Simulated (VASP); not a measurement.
# Mg3CdTe4 (Cmmm) in VASP: relaxation of cell and atoms with r2SCAN

Aim: the relaxation of cell and atoms of Mg3CdTe4 with r2SCAN.

Everything below comes from runs of VASP 6.6.1. Logs are shortened: lines on timing, memory, paths and dates and some standing lists are left out, and cuts for length are marked.

## Step 1: The cell of the first run

It takes space group Cmmm (No. 65, orthorhombic). Conventional cell: a = 8.512 Å, b = 12.033 Å, c = 4.262 Å, α = 90.00°, β = 90.00°, γ = 90.00°. Mg (site symmetry mmm) has 6 Te at 2.97 to 2.99 Å within 3.9 Å. Mg (site symmetry 2/m) has 6 Te at 3.01 Å within 4.0 Å. Cd (site symmetry mmm) has 6 Te at 3.04 Å within 4.0 Å. Te (site symmetry m2m) has 5 Mg at 2.97 to 3.01 Å and 1 Cd at 3.04 Å within 3.9 Å. Within 3.9 Å of Te (site symmetry 2mm) lie 4 Mg at 2.99 to 3.01 Å and 2 Cd at 3.04 Å.

## Step 2: Relaxation of cell and atoms, r2SCAN

POSCAR reads:

```
Mg3CdTe4
1.0
    4.2560140751     -6.0164713324      0.0000000000
    4.2560140751      6.0164713324      0.0000000000
    0.0000000000      0.0000000000      4.2618254912
Mg Cd Te
3 1 4
Direct
    0.0000000000      0.0000000000      0.0000000000
    0.5000000000      0.0000000000      0.5000000000
    0.0000000000      0.5000000000      0.5000000000
    0.5000000000      0.5000000000      0.0000000000
    0.7529633727      0.2470366273      0.0000000000
    0.2457793363      0.2457793363      0.5000000000
    0.7542206637      0.7542206637      0.5000000000
    0.2470366273      0.7529633727      0.0000000000
```

INCAR.step1 reads:

```
ALGO = Normal
EDIFF = 1E-4
ENCUT = 600
GGA = PE
ISMEAR = -1
LASPH = True
LCHARG = False
LREAL = False
LWAVE = True
NELM = 60
PREC = Accurate
SIGMA = 0.02
```

INCAR.step2 reads:

```
ALGO = Normal
EDIFF = 1E-6
EDIFFG = -0.005
ENCUT = 600
IBRION = 2
ISIF = 3
ISMEAR = -1
ISTART = 1
LASPH = True
LCHARG = False
LMIXTAU = True
LREAL = False
LWAVE = False
METAGGA = R2SCAN
NELM = 60
NSW = 80
PREC = Accurate
SIGMA = 0.02
```

KPOINTS reads:

```
k-points
0
Gamma
  4 4 6
```

Potentials or basis: VASP PAW PBE potentials, release 64 (Mg, Cd, Te).

Run with:

```
$ cat potpaw_PBE.64/Mg/POTCAR potpaw_PBE.64/Cd/POTCAR potpaw_PBE.64/Te/POTCAR > POTCAR
$ cp INCAR.step1 INCAR
$ mpirun -np 1 vasp_std > vasp.out
$ cp INCAR.step2 INCAR
$ mpirun -np 1 vasp_std > vasp.out
```

OUTCAR:

```text
EDIFF = 1E-6
   EDIFFG = -0.005
   ENCUT = 600
   IBRION = 2
   ISIF = 3
   ISMEAR = -1
   ISTART = 1
   LASPH = True
   LREAL = False
   METAGGA = R2SCAN
   NELM = 60
   NSW = 80
   PREC = Accurate

 ion  position               nearest neighbor table
   1  0.000  0.000  0.000-   5 2.97   8 2.97   6 2.99   6 2.99   7 2.99   7 2.99
   2  0.500  0.000  0.500-   7 3.01   6 3.01   5 3.01   8 3.01   5 3.01   8 3.01
   3  0.000  0.500  0.500-   7 3.01   6 3.01   5 3.01   8 3.01   5 3.01   8 3.01
   4  0.500  0.500  0.000-   7 3.04   7 3.04   6 3.04   6 3.04   5 3.04   8 3.04
   5  0.753  0.247  0.000-   1 2.97   2 3.01   3 3.01   2 3.01   3 3.01   4 3.04
   6  0.246  0.246  0.500-   1 2.99   1 2.99   3 3.01   2 3.01   4 3.04   4 3.04
   7  0.754  0.754  0.500-   1 2.99   1 2.99   3 3.01   2 3.01   4 3.04   4 3.04
   8  0.247  0.753  0.000-   1 2.97   2 3.01   3 3.01   2 3.01   3 3.01   4 3.04

  LATTYP: Found a base centered orthorhombic cell.
 ALAT       =     8.5120281502
 B/A-ratio  =     1.4136399049
 C/A-ratio  =     0.5006827299

  Lattice vectors:

 A1 = (   4.2560140751,  -6.0164713324,   0.0000000000)
 A2 = (   4.2560140751,   6.0164713324,   0.0000000000)
 A3 = (   0.0000000000,   0.0000000000,   4.2618254912)

Analysis of symmetry for initial positions (statically):
=====================================================================
 Subroutine PRICEL returns:
 Original cell was already a primitive cell.

 Routine SETGRP: Setting up the symmetry group for a
 base centered orthorhombic supercell.

 Subroutine GETGRP returns: Found  8 space group operations
 (whereof  8 operations were pure point group operations)
 out of a pool of  8 trial point group operations.

The static configuration has the point symmetry D_2h.

Analysis of symmetry for dynamics (positions and initial velocities):
=====================================================================
 Subroutine PRICEL returns:
 Original cell was already a primitive cell.

 Routine SETGRP: Setting up the symmetry group for a
 base centered orthorhombic supercell.

 Subroutine GETGRP returns: Found  8 space group operations
 (whereof  8 operations were pure point group operations)
 out of a pool of  8 trial point group operations.

The dynamic configuration has the point symmetry D_2h.

 Subroutine INISYM returns: Found  8 space group operations
 (whereof  8 operations are pure point group operations),
 and found     1 'primitive' translations

----------------------------------------------------------------------------------------

                                     Primitive cell

  volume of cell :     218.2582

  direct lattice vectors                    reciprocal lattice vectors
     4.256014075 -6.016471332  0.000000000     0.117480814 -0.083105191  0.000000000
     4.256014075  6.016471332  0.000000000     0.117480814  0.083105191  0.000000000
     0.000000000  0.000000000  4.261825491     0.000000000  0.000000000  0.234641236

  length of vectors
     7.369639279  7.369639279  4.261825491     0.143903490  0.143903490  0.234641236

  position of ions in fractional coordinates (direct lattice)
     0.000000000  0.000000000  0.000000000
     0.500000000  0.000000000  0.500000000
     0.000000000  0.500000000  0.500000000
     0.500000000  0.500000000  0.000000000
     0.752963373  0.247036627  0.000000000
     0.245779336  0.245779336  0.500000000
     0.754220664  0.754220664  0.500000000
     0.247036627  0.752963373  0.000000000

  ion indices of the primitive-cell ions
   primitive index   ion index
                 1           1
                 2           2
                 3           3
                 4           4
                 5           5
                 6           6
                 7           7
                 8           8

----------------------------------------------------------------------------------------

 KPOINTS: k-points

Automatic generation of k-mesh.
 Grid dimensions read from file:
 generate k-points for:    4    4    6

 Generating k-lattice:

  Cartesian coordinates                     Fractional coordinates (reciprocal lattice)
     0.029370204 -0.020776298  0.000000000     0.250000000  0.000000000  0.000000000
     0.029370204  0.020776298  0.000000000     0.000000000  0.250000000  0.000000000
     0.000000000  0.000000000  0.039106873     0.000000000  0.000000000  0.166666667

  Length of vectors
     0.035975873  0.035975873  0.039106873

  Shift w.r.t. Gamma in fractional coordinates (k-lattice)
     0.000000000  0.000000000  0.000000000

 Subroutine IBZKPT returns following result:
 ===========================================

 Found     28 irreducible k-points:

 Following reciprocal coordinates:
            Coordinates               Weight
  0.000000  0.000000  0.000000      1.000000
  0.250000  0.000000  0.000000      4.000000
  0.500000  0.000000  0.000000      2.000000
  0.250000  0.250000  0.000000      2.000000
  0.500000  0.250000  0.000000      4.000000
 -0.250000  0.250000  0.000000      2.000000
[... 16 lines left out ...]
  0.250000  0.000000  0.500000      4.000000
  0.500000  0.000000  0.500000      2.000000
 [... further k-points ...]
   k-points           NKPTS =     28   k-points in BZ     NKDIM =     28   number of bands    NBANDS=     26
   number of dos      NEDOS =    301   number of ions     NIONS =      8
   total plane-waves  NPLWV = 129600
   dimension x,y,z NGX =    60 NGY =   60 NGZ =   36
   dimension x,y,z NGXF=   120 NGYF=  120 NGZF=   72
   ions per type =               3   1   4
   NGX,Y,Z   is equivalent  to a cutoff of  13.53, 13.53, 14.04 a.u.
   NGXF,Y,Z  is equivalent  to a cutoff of  27.07, 27.07, 28.09 a.u.
 SYSTEM =  unknown system
   PREC   = accura    normal or accurate (medium, high low for compatibility)
   ISTART =      1    job   : 0-new  1-cont  2-samecut
   ICHARG =      0    charge: 1-file 2-atom 10-const
   ISPIN  =      1    spin polarized calculation?
   LNONCOLLINEAR =      F non collinear calculations
   LSORBIT =      F    spin-orbit coupling
   LASPH  =      T    aspherical Exc in radial PAW
   ENCUT  =  600.0 eV  44.10 Ry    6.64 a.u.  14.72 14.72  8.51*2*pi/ulx,y,z
   NELM   =     60;   NELMIN=  2; NELMDL=  0     # of ELM steps
   EDIFF  = 0.1E-05   stopping-criterion for ELM
   LREAL  =      F    real-space projection
   EDIFFG = -.5E-02   stopping-criterion for IOM
   NSW    =     80    number of steps for IOM
   IBRION =      2    ionic relax: 0-MD 1-quasi-New 2-CG
   NFREE  =      1    steps in history (QN), initial steepest desc. (CG)
   ISIF   =      3    stress and relaxation
   ISYM   =      2    0-nonsym 1-usesym 2-fastsym
   POTIM  = 0.5000    time-step for ionic-motion
   TEBEG  =    0.0;   TEEND  =   0.0 temperature during run
   PSTRESS=    0.0 pullay stress
   NELECT =      42.0000    total number of electrons
   NUPDOWN=      -1.0000    fix difference up-down
   EMIN   =  10.00;   EMAX   =-10.00  energy-range for DOS
   EFERMI =   0.00;   METHOD = LEGACY
   ISMEAR =    -1;   SIGMA  =   0.02  broadening in eV -4-tet -1-fermi 0-gaus
   EFERMI_NEDOS =   21; number of points for ismear=-14 and -15
   IALGO  =     38    algorithm
   IMIX   =      4    mixing-type and parameters
     AMIX     =   0.40;   BMIX     =  1.00
     AMIX_MAG =   1.60;   BMIX_MAG =  1.00
  volume/ion in A,a.u.               =      27.28       184.11
  Fermi-wavevector in a.u.,A,eV,Ry     =   0.945151  1.786076 12.154219  0.893310
  Thomas-Fermi vector in A             =   2.073024
   LORBIT       =      0    0 simple, 1 ext, 2 COOP (PROOUT), +10 PAW based schemes
   METAGGA = R2SCAN    functional components
   LHFCALC =     F    Hartree Fock is set to
   AEXX    =    0.0000 exact exchange contribution
   IVDW    =     0    specifies the selected vdW correction
   LEPSILON=     F    determine dielectric tensor
   LRPA    =     F    only Hartree local field effects (RPA)
 conjugate gradient relaxation of ions
 non-spin polarized calculation
  energy-cutoff  :      600.00
  volume of cell :      218.26
 maximum number of plane-waves:      7341
 NGX is ok and might be reduce to    60
   NGX = 29   NGY = 29   NGZ = 17

--------------------------------------- Ionic step        1  -------------------------------------------

 number of electron      42.0000000 magnetization

 Free energy of the ion-electron system (eV)
  ---------------------------------------------------
  ext. energy  EPLUGINS =         0.00000000
  ---------------------------------------------------
  free energy    TOTEN  =      -140.78597294 eV

  energy without entropy =     -140.78473610  energy(sigma->0) =     -140.78535452

------------------------ aborting loop because EDIFF is reached ----------------------------------------

  FORCE on cell =-STRESS in cart. coord.  units (eV):
  Direction    XX          YY          ZZ          XY          YZ          ZX
  --------------------------------------------------------------------------------------
  -------------------------------------------------------------------------------------
  Total       -1.1451234     -1.0414039     -1.1869368      0.0000000      0.0000000      0.0000000
  in kB       -8.4060565     -7.6446786     -8.7129976      0.0000000      0.0000000      0.0000000
  external PRESSURE =      -8.2545776 kB  Pullay stress =       0.0000000 kB
[... 153 lines left out ...]
  energy  without entropy=     -140.7942969370  energy(sigma->0) =     -140.79490343

--------------------------------------- Ionic step        5  -------------------------------------------

 number of electron      41.9999999 magnetization

 Free energy of the ion-electron system (eV)
  ---------------------------------------------------
  ext. energy  EPLUGINS =         0.00000000
  ---------------------------------------------------
  free energy    TOTEN  =      -140.79552988 eV

  energy without entropy =     -140.79431928  energy(sigma->0) =     -140.79492458

 E-fermi :   4.2188     XC(G=0):  -9.6336

 val. band max:        4.1938919400   @ k =   0.2500   0.2500   0.0000
 cond. band min:       4.5722050099   @ k =   0.0000   0.0000   0.0000
 fundamental gap:      0.3783130699
 Fermi energy:         4.2187653583

 k-point     1 :       0.0000    0.0000    0.0000
  band No.  band energies     occupation
      1      -7.6158      2.00000
      2      -6.4400      2.00000
      3      -6.4231      2.00000
      4      -6.3192      2.00000
      5      -4.4519      2.00000
      6      -4.3724      2.00000
[... 685 lines left out ...]
     25       6.9306      0.00000
     26       9.9050      0.00000

 [... further k-points ...]
[... 5 lines left out ...]
  --------------------------------------------------------------------------------------
  -------------------------------------------------------------------------------------
  Total       -0.0198356      0.0130528     -0.0395123      0.0000000      0.0000000      0.0000000
  in kB       -0.1480122      0.0973999     -0.2948392      0.0000000      0.0000000      0.0000000
  external PRESSURE =      -0.1151505 kB  Pullay stress =       0.0000000 kB
[... 23 lines left out ...]
  FREE ENERGIE OF THE ION-ELECTRON SYSTEM (eV)
  ---------------------------------------------------
  free  energy   TOTEN  =      -140.7955298777 eV

  energy  without entropy=     -140.7943192823  energy(sigma->0) =     -140.79492458

 reached required accuracy - stopping structural energy minimisation
```

It took 66 min on 1 thread of Oxide Virtual Turin-like, shared host; peak memory 0.52 GiB.

Results:

```yaml
Free_energy: -140.7955 eV
Relaxed_volume: 26.84 Å³/atom
Relaxed_cell: a = 7.333 Å, b = 7.333 Å, c = 4.236 Å, α = 90.00°, β = 90.00°, γ = 109.50°
Space_group_after_relaxing_to_0.1_Å: Cmmm (No. 65)
Energy_gained_by_relaxing: 1.2 meV/atom
Ionic_steps: 5
Pressure_after_relaxing: 0.0 GPa
Band_gap_on_the_k_mesh: zero (filled and empty bands touch)
```

Forces in eV/Å, atoms in the order of the input:
```
Mg   0.000  0.000  0.000
Mg   0.000  0.000  0.000
Mg   0.000  0.000  0.000
Cd   0.000  0.000  0.000
Te   0.000 -0.003  0.000
Te   0.001  0.000  0.000
Te  -0.001  0.000  0.000
Te   0.000  0.003  0.000
```

The path:
| step | energy change (eV) | largest force (eV/Å) | pressure (GPa) | volume (Å³) |
| --- | --- | --- | --- | --- |
| 1 | 0.0000 | 0.0132 | -0.83 | 218.26 |
| 2 | -0.0091 | 0.0047 | 0.20 | 213.85 |
| 3 | -0.0095 | 0.0028 | 0.01 | 214.64 |
| 4 | -0.0095 | 0.0026 | -0.01 | 214.71 |
| 5 | -0.0096 | 0.0029 | -0.01 | 214.71 |

Final structure:
```yaml
crystal:
  lattice:
    - [4.23215, -5.98792, 0.00000]
    - [4.23215, 5.98792, 0.00000]
    - [0.00000, 0.00000, 4.23634]
  atoms:
    - { symbol: Mg, position: [0.00000, 0.00000, 0.00000] }
    - { symbol: Mg, position: [0.50000, 0.00000, 0.50000] }
    - { symbol: Mg, position: [0.00000, 0.50000, 0.50000] }
    - { symbol: Cd, position: [0.50000, 0.50000, 0.00000] }
    - { symbol: Te, position: [0.75296, 0.24704, 0.00000] }
    - { symbol: Te, position: [0.24584, 0.24584, 0.50000] }
    - { symbol: Te, position: [0.75416, 0.75416, 0.50000] }
    - { symbol: Te, position: [0.24704, 0.75296, 0.00000] }
```

Levels at points of the mesh, in eV from the Fermi level:
```csv
k point,band 18,band 19,band 20,band 21,band 22,band 23,band 24,band 25
"(0.00, 0.00, 0.00)",-0.24,-0.14,-0.13,-0.13,0.35,2.52,3.63,3.65
"(0.50, 0.00, 0.00)",-0.44,-0.43,-0.16,-0.15,2.08,2.52,3.91,3.92
"(0.50, 0.50, 0.00)",-1.13,-1.10,-0.69,-0.34,2.36,2.99,3.74,3.78
"(0.00, 0.00, 0.50)",-2.50,-2.34,-0.68,-0.29,2.80,3.56,3.74,4.03
"(0.50, 0.00, 0.50)",-1.38,-1.35,-1.32,-1.15,1.62,2.51,2.54,2.71
"(0.50, 0.50, 0.50)",-0.61,-0.59,-0.22,-0.21,-0.03,0.86,3.63,3.66
```

Caveat: semilocal functionals underestimate gaps, so a narrow gap can read as zero; the PAW data sets were made with another functional, which shifts forces and pressure a little; spin-orbit coupling is left out, which moves the levels of the heavy elements.
